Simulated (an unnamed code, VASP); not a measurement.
# Cross-check of Al3GaN4 (ordered alloy, x = 0.25, built in the cubic cell of 8 atoms (invented)) between VASP and the unnamed code, part 2 of 2

Aim: how closely do two programs agree when they are given the same cell, functional and k mesh? The cell is generated by rule, not measured, and may not be a known phase. The cell is taken from a series of runs on this material, whose earlier steps may have relaxed, scaled, displaced or heated it; both programs get it as it stands.

VASP 6.6.1 and the unnamed code.

So far: Starting point; the unnamed code: relaxation of cell and atoms, r2SCAN.

### Step 3. VASP: relaxation of cell and atoms, r2SCAN

Level of this step: r2SCAN; plane waves and PAW (Ga_d, Al, N); invented cell (VASP).

The same cell, functional and mesh now go to VASP, with its own data sets.

Lines of VASP's logs that name or quote its potential files are left out.

Contents of INCAR:

```
SYSTEM = Al3GaN4
PREC = Accurate
ENCUT = 660
EDIFF = 1E-07
NELM = 120
ISMEAR = 0
SIGMA = 0.01
LREAL = .FALSE.
ALGO = Normal
METAGGA = R2SCAN
LASPH = .TRUE.
NBANDS = 29
LORBIT = 11
LWAVE = .FALSE.
LCHARG = .FALSE.
ISIF = 3
IBRION = 2
NSW = 80
EDIFFG = -0.005
GGA_COMPAT = .FALSE.
NELMIN = 4
EFERMI = MIDGAP
LMIXTAU = .TRUE.
KPAR = 2
```

Contents of POSCAR:

```
Al3GaN4
1.0
    4.4009280000      0.0000000000      0.0000000000
    0.0000000000      4.4009280000      0.0000000000
    0.0000000000      0.0000000000      4.4009280000
Ga Al N
1 3 4
Direct
    0.0000000000      0.0000000000      0.0000000000
    0.0000000000      0.5000000000      0.5000000000
    0.5000000000      0.0000000000      0.5000000000
    0.5000000000      0.5000000000      0.0000000000
    0.2555490569      0.2555490569      0.2555490569
    0.2555490569      0.7444509431      0.7444509431
    0.7444509431      0.2555490569      0.7444509431
    0.7444509431      0.7444509431      0.2555490569
```

Contents of KPOINTS:

```
Automatic mesh
0
Gamma
4 4 4
0 0 0
```

PAW data sets: Ga_d, Al and N (PBE family, release 64).

Run with:

```sh
$ mpirun -np 2 vasp_std
```

Numbers of over 12 decimals in the logs are rounded to 6 here.

Output:

```text
[banner, memory and clock lines left out]
running    2 mpi-ranks, on    1 nodes
 distrk:  each k-point on    1 cores,    2 groups
 distr:  one band on    1 cores,    1 groups

 POSCAR found type information on POSCAR GaAlN
 POSCAR found :  3 types and       8 ions
|                                                                             |
|               ----> ADVICE to this user running VASP <----                  |
|                                                                             |
|     You enforced a specific xc type in the INCAR file but a different       |
|     [... a line on the potential file left out ...]
|     I HOPE YOU KNOW WHAT YOU ARE DOING!                                     |
|                                                                             |

 LDA part: xc-table for (None), standard interpolation
 POSCAR, INCAR and KPOINTS ok, starting setup
 FFT: planning ... GRIDC
 FFT: planning ... GRID_SOFT
 FFT: planning ... GRID
 WAVECAR not read
 entering main loop
       N       E                     dE             d eps       ncg     rms          rms(c)
DAV:   1     0.369100957037E+03    0.36910E+03   -0.23130E+04   626   0.219E+03
DAV:   2    -0.381899602274E+02   -0.40729E+03   -0.38311E+03   670   0.581E+02
DAV:   3    -0.948758868013E+02   -0.56686E+02   -0.55823E+02   654   0.170E+02
DAV:   4    -0.974369672823E+02   -0.25611E+01   -0.25485E+01   771   0.393E+01
DAV:   5    -0.974962473723E+02   -0.59280E-01   -0.59184E-01   723   0.588E+00    0.172E+01
DAV:   6    -0.799995655334E+02    0.17497E+02   -0.27788E+01   889   0.554E+01    0.698E+00
DAV:   7    -0.785681391070E+02    0.14314E+01   -0.28728E+00   638   0.134E+01    0.404E+00
DAV:   8    -0.826802382852E+02   -0.41121E+01   -0.29832E+00   726   0.142E+01    0.302E+00
DAV:   9    -0.788580592607E+02    0.38222E+01   -0.19249E+00   615   0.108E+01    0.520E-01
DAV:  10    -0.794268584442E+02   -0.56880E+00   -0.30314E-01   639   0.500E+00    0.395E-01
DAV:  11    -0.793608899935E+02    0.65968E-01   -0.52896E-02   628   0.216E+00    0.388E-01
DAV:  12    -0.794043935205E+02   -0.43504E-01   -0.10309E-02   718   0.112E+00    0.248E-01
DAV:  13    -0.794307926701E+02   -0.26399E-01   -0.68593E-03   620   0.788E-01    0.137E-01
DAV:  14    -0.794323815243E+02   -0.15889E-02   -0.14588E-03   712   0.379E-01    0.464E-02
DAV:  15    -0.794323450884E+02    0.36436E-04   -0.58991E-04   689   0.302E-01    0.239E-02
DAV:  16    -0.794325728167E+02   -0.22773E-03   -0.85492E-05   716   0.866E-02    0.275E-02
DAV:  17    -0.794326126115E+02   -0.39795E-04   -0.20606E-05   922   0.656E-02    0.194E-02
DAV:  18    -0.794326978874E+02   -0.85276E-04   -0.28891E-05   714   0.570E-02    0.771E-03
DAV:  19    -0.794327055877E+02   -0.77003E-05   -0.85160E-06   696   0.222E-02    0.324E-03
DAV:  20    -0.794327090508E+02   -0.34631E-05   -0.11975E-06   682   0.106E-02    0.838E-04
DAV:  21    -0.794327088905E+02    0.16028E-06   -0.10181E-07   468   0.388E-03    0.721E-04
DAV:  22    -0.794327090214E+02   -0.13092E-06   -0.66080E-08   387   0.302E-03    0.344E-04
DAV:  23    -0.794327091180E+02   -0.96615E-07   -0.56066E-08   445   0.237E-03
   1 F= -.79432709E+02 E0= -.79432709E+02  d E =-.794327E+02
 curvature:   0.00 expect dE= 0.000E+00 dE for cont linesearch  0.000E+00
 trial: gam= 0.00000 g(F)=  0.108E-02 g(S)=  0.653E-05 ort = 0.000E+00 (trialstep = 0.100E+01)
 search vector abs. value=  0.108E-02
 bond charge predicted
       N       E                     dE             d eps       ncg     rms          rms(c)
DAV:   1    -0.794329696444E+02   -0.26062E-03   -0.21463E-01   580   0.274E+00    0.621E-02
DAV:   2    -0.794331469691E+02   -0.17732E-03   -0.43362E-03   784   0.484E-01    0.500E-02
DAV:   3    -0.794330319245E+02    0.11504E-03   -0.27190E-04   702   0.175E-01    0.247E-02
DAV:   4    -0.794330179015E+02    0.14023E-04   -0.13193E-04   628   0.117E-01    0.867E-03
DAV:   5    -0.794330529492E+02   -0.35048E-04   -0.89333E-05   630   0.946E-02    0.386E-03
DAV:   6    -0.794330713057E+02   -0.18357E-04   -0.11366E-05   659   0.340E-02    0.205E-03
DAV:   7    -0.794330714477E+02   -0.14203E-06   -0.62196E-07   762   0.646E-03    0.139E-03
DAV:   8    -0.794330709750E+02    0.47273E-06   -0.27295E-07   537   0.608E-03    0.275E-04
DAV:   9    -0.794330710065E+02   -0.31476E-07   -0.96677E-08   384   0.308E-03
   2 F= -.79433071E+02 E0= -.79433071E+02  d E =-.361888E-03
 trial-energy change:   -0.000362  1 .order   -0.000401   -0.001083    0.000281
 step:   0.7630(harm=  0.7939)  dis= 0.00159  next Energy=   -79.433105 (dE=-0.396E-03)
 bond charge predicted
       N       E                     dE             d eps       ncg     rms          rms(c)
DAV:   1    -0.794330918340E+02   -0.20859E-04   -0.12062E-02   580   0.650E-01    0.145E-02
DAV:   2    -0.794331058090E+02   -0.13975E-04   -0.24101E-04   784   0.114E-01    0.117E-02
DAV:   3    -0.794331024848E+02    0.33242E-05   -0.16073E-05   702   0.422E-02    0.565E-03
DAV:   4    -0.794331030934E+02   -0.60854E-06   -0.78086E-06   628   0.290E-02    0.208E-03
DAV:   5    -0.794331075759E+02   -0.44825E-05   -0.52621E-06   630   0.230E-02    0.928E-04
DAV:   6    -0.794331084828E+02   -0.90690E-06   -0.62600E-07   672   0.785E-03    0.510E-04
DAV:   7    -0.794331085022E+02   -0.19460E-07   -0.27733E-08   389   0.152E-03
   3 F= -.79433109E+02 E0= -.79433109E+02  d E =-.399384E-03
 curvature:  -0.39 expect dE=-0.170E-05 dE for cont linesearch -0.673E-06
 trial: gam=-0.03599 g(F)=  0.207E-05 g(S)=  0.232E-05 ort = 0.433E-04 (trialstep = 0.953E+00)
 search vector abs. value=  0.267E-05
 reached required accuracy - stopping structural energy minimisation
```

Parts of OUTCAR (step 3):

```text
ion  position               nearest neighbor table
   1  0.000  0.000  0.000-   5 1.95   6 1.95   7 1.95   8 1.95   3 3.11   4 3.11   2 3.11   2 3.11
                             3 3.11   2 3.11   4 3.11   2 3.11   3 3.11   4 3.11   3 3.11   4 3.11
   2  0.000  0.500  0.500-   5 1.89   6 1.89   7 1.89   8 1.89   3 3.11   4 3.11   1 3.11   1 3.11
                             4 3.11   1 3.11   3 3.11   1 3.11   3 3.11   4 3.11   4 3.11   3 3.11
   3  0.500  0.000  0.500-   5 1.89   6 1.89   7 1.89   8 1.89   2 3.11   4 3.11   1 3.11   1 3.11
                             4 3.11   2 3.11   4 3.11   4 3.11   1 3.11   2 3.11   1 3.11   2 3.11
   4  0.500  0.500  0.000-   5 1.89   6 1.89   7 1.89   8 1.89   2 3.11   3 3.11   1 3.11   2 3.11
                             3 3.11   1 3.11   3 3.11   3 3.11   1 3.11   2 3.11   2 3.11   1 3.11
   5  0.256  0.256  0.256-   2 1.89   3 1.89   4 1.89   1 1.95
   6  0.256  0.744  0.744-   2 1.89   3 1.89   4 1.89   1 1.95
   7  0.744  0.256  0.744-   2 1.89   3 1.89   4 1.89   1 1.95
   8  0.744  0.744  0.256-   2 1.89   3 1.89   4 1.89   1 1.95

  LATTYP: Found a simple cubic cell.
 ALAT       =     4.4009280000

 Subroutine GETGRP returns: Found 24 space group operations
 (whereof 24 operations were pure point group operations)

The static configuration has the point symmetry T_d .

 Found     10 irreducible k-points:

   k-points           NKPTS =     10   k-points in BZ     NKDIM =     10   number of bands    NBANDS=     29

   dimension x,y,z NGX =    40 NGY =   40 NGZ =   40
   dimension x,y,z NGXF=    80 NGYF=   80 NGZF=   80

   ENCUT  =  660.0 eV  48.51 Ry    6.96 a.u.   9.22  9.22  9.22*2*pi/ulx,y,z

   NELECT =      42.0000    total number of electrons

 k-points in reciprocal lattice and weights: Automatic mesh
   0.00000000  0.00000000  0.00000000       0.016
   0.25000000  0.00000000  0.00000000       0.094
   0.50000000  0.00000000  0.00000000       0.047
   0.25000000  0.25000000  0.00000000       0.188
   0.50000000  0.25000000  0.00000000       0.188
   0.50000000  0.50000000  0.00000000       0.047
   0.25000000  0.25000000  0.25000000       0.125
   0.50000000  0.25000000  0.25000000       0.188
   0.50000000  0.50000000  0.25000000       0.094
   0.50000000  0.50000000  0.50000000       0.016

 average (electrostatic) potential at core
       1 -67.2556       2 -74.8943       3 -74.8943       4 -74.8943       5 -63.3232
       6 -63.3232       7 -63.3232       8 -63.3232

 E-fermi :   7.4905

 k-point     1 :       0.0000    0.0000    0.0000
  band No.  band energies     occupation
    ...
     17       3.4607      2.00000
     18       3.4607      2.00000
     19       5.4872      2.00000
     20       5.4872      2.00000
     21       5.4872      2.00000
     22       9.4939      0.00000
     23       9.4939      0.00000
     24       9.4939      0.00000
     25       9.5900      0.00000
     26      13.2520      0.00000
    ...

 k-point     2 :       0.2500    0.0000    0.0000
  band No.  band energies     occupation
    ...
     17       3.7061      2.00000
     18       3.7061      2.00000
     19       4.3429      2.00000
     20       5.1599      2.00000
     21       5.1599      2.00000
     22      10.2735      0.00000
     23      10.7213      0.00000
     24      10.7213      0.00000
     25      10.8845      0.00000
     26      14.0452      0.00000
    ...

 k-point     3 :       0.5000    0.0000    0.0000
  band No.  band energies     occupation
    ...
     17       2.8433      2.00000
     18       4.2345      2.00000
     19       4.2345      2.00000
     20       4.5451      2.00000
     21       4.5451      2.00000
     22      11.7510      0.00000
     23      11.8009      0.00000
     24      12.2675      0.00000
     25      12.2675      0.00000
     26      14.7633      0.00000
    ...

  Total       -0.0113182     -0.0113182     -0.0113182     -0.0000000     -0.0000000      0.0000000
  in kB       -0.2126873     -0.2126873     -0.2126873     -0.0000000     -0.0000000      0.0000000
  external PRESSURE =      -0.2126873 kB  Pullay stress =       0.0000000 kB

  energy-cutoff  :      660.00
  volume of cell :       85.26
      direct lattice vectors                 reciprocal lattice vectors
     4.401312608 -0.000000000  0.000000000     0.227204947 -0.000000000 -0.000000000
     0.000000000  4.401312608 -0.000000000     0.000000000  0.227204947  0.000000000
     0.000000000 -0.000000000  4.401312608    -0.000000000  0.000000000  0.227204947

 POSITION                                       TOTAL-FORCE (eV/Angst)
 -----------------------------------------------------------------------------------
      4.40131     -0.00000      0.00000         0.000000     -0.000000     -0.000000
      0.00000      2.20066      2.20066         0.000000     -0.000000      0.000000
      2.20066     -0.00000      2.20066         0.000000     -0.000000      0.000000
      2.20066      2.20066     -0.00000         0.000000     -0.000000     -0.000000
      1.12634      1.12634      1.12634         0.001893      0.001893      0.001893
      1.12634      3.27497      3.27497         0.001893     -0.001893     -0.001893
      3.27497      1.12634      3.27497        -0.001893      0.001893     -0.001893
      3.27497      3.27497      1.12634        -0.001893     -0.001893      0.001893
 -----------------------------------------------------------------------------------
    total drift:                                0.000000      0.000000     -0.000000

  FREE ENERGIE OF THE ION-ELECTRON SYSTEM (eV)
  ---------------------------------------------------
  free  energy   TOTEN  =       -79.4331085022 eV

  energy  without entropy=      -79.4331085022  energy(sigma->0) =      -79.43310850

 reached required accuracy - stopping structural energy minimisation

 total charge
# of ion       s       p       d       tot
------------------------------------------
    1        0.754   0.897  10.193  11.844
    2        0.370   0.452   0.000   0.821
    3        0.370   0.452   0.000   0.821
    4        0.370   0.452   0.000   0.821
    5        1.228   2.632   0.000   3.859
    6        1.228   2.632   0.000   3.859
    7        1.228   2.632   0.000   3.859
    8        1.228   2.632   0.000   3.859
--------------------------------------------------
tot          6.775  12.778  10.193  29.746

[... 3 further parts left out ...]
```

CONTCAR:

```
Al3GaN4
   1.00000000000000
     4.4013126079845453   -0.0000000000000000    0.0000000000000000
     0.0000000000000000    4.4013126079845453   -0.0000000000000000
     0.0000000000000000   -0.0000000000000000    4.4013126079845453
  Ga              Al              N
     1     3     4
Direct
     1.0000000000000000    0.0000000000000000    0.0000000000000000
     0.0000000000000000    0.5000000000000000    0.5000000000000000
     0.5000000000000000    0.0000000000000000    0.5000000000000000
     0.5000000000000000    0.5000000000000000    0.0000000000000000
     0.2559096495878521    0.2559096495878521    0.2559096495878521
     0.2559096495878521    0.7440903504121479    0.7440903504121479
     0.7440903504121479    0.2559096495878521    0.7440903504121479
     0.7440903504121479    0.7440903504121479    0.2559096495878521
```

The run keeps the 24 symmetry operations of its start, so it cannot find a distortion of lower symmetry.

### Step 4. Comparison

Known differences besides the potentials themselves: VASP keeps PBE cores, the unnamed code makes them for the functional; fixed occupations in the unnamed code, narrow Gaussian smearing in VASP; the cutoff is 600 eV in the unnamed code and 660 eV in VASP; the unnamed code adds a Pulay correction to the stress that steers its cell, VASP none. Total energies have different zeros and are not compared.

Compared:

```csv
quantity,unnamed code,VASP,difference
volume (Å³),85.24,85.26,-0.03 %
"edge a after relaxation, in the typed setting (Å)",4.401,4.401,-0.01 %
```

### Step 5. Outcome

```
difference in volume (relaxation of cell and atoms, r2SCAN) : -0.026 %
```

What this shows: The difference in volume is -0.026 % (relaxation of cell and atoms, r2SCAN), within the 1.2 % picked in this series as the mark of a large difference, as far as the stopping tolerances let one tell. Such differences can come from data sets, numerical settings and the points named under the comparisons, not from the functional's error against experiment.

[Lines on the potential files, build, host, timing and source positions are cut from VASP's logs without a mark.]

[Logs are printed without paths, hosts, clocks, repeated set-up lines and the standing remarks that a program may print on its own settings, such as how far it seeks lower states.]

[Hosts, paths, dates, database ids (printed as entryN), source tags and the programs' standing remarks are cut or masked in the printed files.]

[VASP runs that did not converge can be left out without a line of their own.]
